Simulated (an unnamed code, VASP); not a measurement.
## AlN in two plane-wave programs

Aim: how closely do two programs agree when they are given the same cell, functional and k mesh? The cell is taken from a series of runs on this material, whose earlier steps may have relaxed, scaled, displaced or heated it; both programs get it as it stands.

Calculated with the unnamed code; plane waves, with VASP 6.6.1 beside it; HSE06.

## 1. Starting point

Symmetry: Fm-3m, No. 225, cubic system. Conventional cell: a = 4.045 Å, b = 4.045 Å, c = 4.045 Å, α = 90.00°, β = 90.00°, γ = 90.00°. Al has 6 N at 2.02 Å nearest. N has 6 Al at 2.02 Å nearest. Farther neighbours and most contacts between anions are not listed.

Coordinates:

```xyz
4
Lattice="2.8599 0.0000 0.0000 0.0000 2.8599 0.0000 0.0000 0.0000 4.0445" Properties=species:S:1:pos:R:3 pbc="T T T"
Al    0.0000    0.0000    0.0000
Al    1.4300    1.4300    2.0223
N     0.0000    0.0000    2.0223
N     1.4300    1.4300    0.0000
```

## 2. VASP: single point, HSE06

With cell and atoms fixed, the geometry can't cause a difference; cores, projectors, grids and the points listed under the comparison can.

Lines of VASP's logs that name or quote its potential files are left out.

The run reads the wave functions of an earlier VASP run, which isn't shown here.

Input file INCAR:

```
SYSTEM = AlN
PREC = Accurate
ENCUT = 520
EDIFF = 1E-06
NELM = 100
ISMEAR = -1
SIGMA = 0.02
LREAL = .FALSE.
ALGO = Normal
LHFCALC = .TRUE.
AEXX = 0.25
GGA = PE
HFSCREEN = 0.208
LASPH = .TRUE.
NBANDS = 14
PRECFOCK = Fast
LORBIT = 11
LWAVE = .FALSE.
LCHARG = .FALSE.
KPAR = 8
ISIF = 2
```

Input file POSCAR:

```
AlN
1.0
    2.8599010000      0.0000000000      0.0000000000
    0.0000000000      2.8599010000      0.0000000000
    0.0000000000      0.0000000000      4.0445100000
Al N
2 2
Direct
    0.0000000000      0.0000000000      0.0000000000
    0.5000000000      0.5000000000      0.5000000000
    0.0000000000      0.0000000000      0.5000000000
    0.5000000000      0.5000000000      0.0000000000
```

Input file KPOINTS:

```
Automatic mesh
0
Gamma
7 7 5
0 0 0
```

The projector-augmented-wave data sets are Al and N (PBE family, release 64).

On the command line:

```bash
$ mpirun -np 8 vasp_std
```

Numbers of over 12 decimals in the logs are rounded to 6 here.

Log:

```text
[banner, memory and clock lines left out]
running    8 mpi-ranks, on    1 nodes
 distrk:  each k-point on    1 cores,    8 groups
 distr:  one band on    1 cores,    1 groups

 POSCAR found type information on POSCAR AlN
 POSCAR found :  2 types and       4 ions
|                                                                             |
|           W    W    AA    RRRRR   N    N  II  N    N   GGGG   !!!           |
|           W    W   A  A   R    R  NN   N  II  NN   N  G    G  !!!           |
|           W    W  A    A  R    R  N N  N  II  N N  N  G       !!!           |
|           W WW W  AAAAAA  RRRRR   N  N N  II  N  N N  G  GGG   !            |
|           WW  WW  A    A  R   R   N   NN  II  N   NN  G    G                |
|           W    W  A    A  R    R  N    N  II  N    N   GGGG   !!!           |
|                                                                             |
|     For optimal performance we recommend to set                             |
|       NCORE = 2 up to number-of-cores-per-socket                            |
|     NCORE specifies how many cores store one orbital (NPAR=cpu/NCORE).      |
|     This setting can greatly improve the performance of VASP for DFT.       |
|     The default, NCORE=1 might be grossly inefficient on modern             |
|     multi-core architectures or massively parallel machines. Do your        |
|     Unfortunately you need to use the default for GW and RPA                |
|     calculations (for HF NCORE is supported but not extensively tested      |
|     yet).                                                                   |
|                                                                             |

 LDA part: xc-table for (Slater+PW92), standard interpolation
 found WAVECAR, reading the header
 POSCAR, INCAR and KPOINTS ok, starting setup
 FFT: planning ... GRIDC
 FFT: planning ... GRID_SOFT
 FFT: planning ... GRID
 reading WAVECAR
 the WAVECAR file was read successfully
 initial charge from wavefunction
 entering main loop
       N       E                     dE             d eps       ncg     rms          rms(c)
DAV:   1    -0.342622067484E+02   -0.34262E+02   -0.88708E-01  1206   0.673E+00    0.109E+01
DAV:   2    -0.342672468295E+02   -0.50401E-02   -0.12363E-02  1002   0.936E-01    0.718E+00
DAV:   3    -0.342661161551E+02    0.11307E-02   -0.27771E-04  1032   0.160E-01    0.433E+00
DAV:   4    -0.342656895297E+02    0.42663E-03   -0.11220E-04  1050   0.802E-02    0.255E+00
DAV:   5    -0.342655466652E+02    0.14286E-03   -0.35995E-05  1080   0.440E-02    0.148E+00
DAV:   6    -0.342654973415E+02    0.49324E-04   -0.10601E-05  1068   0.263E-02    0.856E-01
DAV:   7    -0.342654801158E+02    0.17226E-04   -0.38531E-06  1068   0.158E-02    0.494E-01
DAV:   8    -0.342654748896E+02    0.52262E-05   -0.11131E-06   702   0.906E-03    0.292E-01
DAV:   9    -0.342654726367E+02    0.22529E-05   -0.64239E-07   516   0.699E-03    0.168E-01
DAV:  10    -0.342654720956E+02    0.54104E-06   -0.25367E-07   528   0.415E-03
   1 F= -.34265472E+02 E0= -.34265472E+02  d E =-.403531E-11
```

From OUTCAR (step 2):

```text
ion  position               nearest neighbor table
   1  0.000  0.000  0.000-   3 2.02   3 2.02   4 2.02   4 2.02   4 2.02   4 2.02   2 2.86   2 2.86
                             2 2.86   2 2.86   2 2.86   2 2.86   2 2.86   2 2.86
   2  0.500  0.500  0.500-   4 2.02   4 2.02   3 2.02   3 2.02   3 2.02   3 2.02   1 2.86   1 2.86
                             1 2.86   1 2.86   1 2.86   1 2.86   1 2.86   1 2.86
   3  0.000  0.000  0.500-   1 2.02   1 2.02   2 2.02   2 2.02   2 2.02   2 2.02
   4  0.500  0.500  0.000-   2 2.02   2 2.02   1 2.02   1 2.02   1 2.02   1 2.02

  LATTYP: Found a simple tetragonal cell.
 ALAT       =     2.8599010000
 C/A-ratio  =     1.4142132892

 Subroutine GETGRP returns: Found 16 space group operations
 (whereof 16 operations were pure point group operations)

The static configuration has the point symmetry D_4h.

 Found     30 irreducible k-points:

   k-points           NKPTS =     30   k-points in BZ     NKDIM =    245   number of bands    NBANDS=     14

   dimension x,y,z NGX =    24 NGY =   24 NGZ =   30
   dimension x,y,z NGXF=    48 NGYF=   48 NGZF=   60

   ENCUT  =  520.0 eV  38.22 Ry    6.18 a.u.   5.32  5.32  7.52*2*pi/ulx,y,z

   NELECT =      16.0000    total number of electrons

 k-points in reciprocal lattice and weights: Automatic mesh
   0.00000000  0.00000000  0.00000000       0.004
   0.14285714  0.00000000  0.00000000       0.016
   0.28571429  0.00000000  0.00000000       0.016
   0.42857143  0.00000000  0.00000000       0.016
   0.14285714  0.14285714  0.00000000       0.016
   0.28571429  0.14285714  0.00000000       0.033
   0.42857143  0.14285714  0.00000000       0.033
   0.28571429  0.28571429  0.00000000       0.016
   0.42857143  0.28571429  0.00000000       0.033
[...]
0.42857143  0.28571429  0.40000000       0.065
   0.42857143  0.42857143  0.40000000       0.033

  exchange ACFDT corr.  =         0.00000000  see jH, gK, PRB 81, 115126

 average (electrostatic) potential at core
       1 -65.3149       2 -65.3149       3 -51.9321       4 -51.9321

 E-fermi :   9.5295

 k-point     1 :       0.0000    0.0000    0.0000
  band No.  band energies     occupation
    ...
      4       6.0434      2.00000
      5       6.0434      2.00000
      6       9.0935      2.00000
      7       9.0935      2.00000
      8       9.0938      2.00000
      9      15.0544      0.00000
     10      15.7086      0.00000
     11      16.2756      0.00000
     12      22.8932      0.00000
     13      22.8932      0.00000
    ...

 k-point     2 :       0.1429    0.0000    0.0000
  band No.  band energies     occupation
    ...
      4       4.7202      2.00000
      5       6.2309      2.00000
      6       7.8132      2.00000
      7       8.6504      2.00000
      8       9.0265      2.00000
      9      15.6134      0.00000
     10      17.1561      0.00000
     11      17.4317      0.00000
     12      21.6270      0.00000
     13      23.2774      0.00000
    ...

 k-point     3 :       0.2857    0.0000    0.0000
  band No.  band energies     occupation
    ...
      4       2.8210      2.00000
      5       5.4467      2.00000
      6       6.7556      2.00000
      7       7.3592      2.00000
      8       8.7683      2.00000
      9      16.6577      0.00000
     10      18.5689      0.00000
     11      20.6095      0.00000
     12      20.7545      0.00000
     13      22.9741      0.00000
    ...

  Total       -0.5773283     -0.5773283     -0.5749840      0.0000000      0.0000000      0.0000000
  in kB      -27.9618261    -27.9618261    -27.8482852      0.0000000      0.0000000      0.0000000
  external PRESSURE =     -27.9239791 kB  Pullay stress =       0.0000000 kB

  energy-cutoff  :      520.00
  volume of cell :       33.08
      direct lattice vectors                 reciprocal lattice vectors
     2.859901000  0.000000000  0.000000000     0.349662453  0.000000000  0.000000000
     0.000000000  2.859901000  0.000000000     0.000000000  0.349662453  0.000000000
     0.000000000  0.000000000  4.044510000     0.000000000  0.000000000  0.247248740

 POSITION                                       TOTAL-FORCE (eV/Angst)
 -----------------------------------------------------------------------------------
      0.00000      0.00000      0.00000        -0.000000     -0.000000     -0.000000
      1.42995      1.42995      2.02225         0.000000      0.000000      0.000000
      0.00000      0.00000      2.02225        -0.000000     -0.000000     -0.000000
      1.42995      1.42995      0.00000        -0.000000     -0.000000     -0.000000
 -----------------------------------------------------------------------------------
    total drift:                               -0.000117      0.000067      0.000472

  FREE ENERGIE OF THE ION-ELECTRON SYSTEM (eV)
  ---------------------------------------------------
  free  energy   TOTEN  =       -34.2654720956 eV

  energy  without entropy=      -34.2654720956  energy(sigma->0) =      -34.26547210

 total charge
# of ion       s       p       d       tot
------------------------------------------
    1        0.357   0.414   0.000   0.771
    2        0.357   0.414   0.000   0.771
    3        1.220   2.666   0.000   3.886
    4        1.220   2.666   0.000   3.886
--------------------------------------------------
tot          3.154   6.161   0.000   9.315

[... 3 further parts left out ...]
```

The run ends at a pressure of -2.79 GPa.

(Part 1 of 2 ends here.)

[Lines on the potential files, build, host, timing and source positions are cut from VASP's logs without a mark.]

[Logs are printed without paths, hosts, clocks, repeated set-up lines and the standing remarks that a program may print on its own settings, such as how far it seeks lower states.]

[Hosts, paths, dates, database ids (printed as entryN), source tags and the programs' standing remarks are cut or masked in the printed files.]

[VASP runs that did not converge can be left out without a line of their own.]
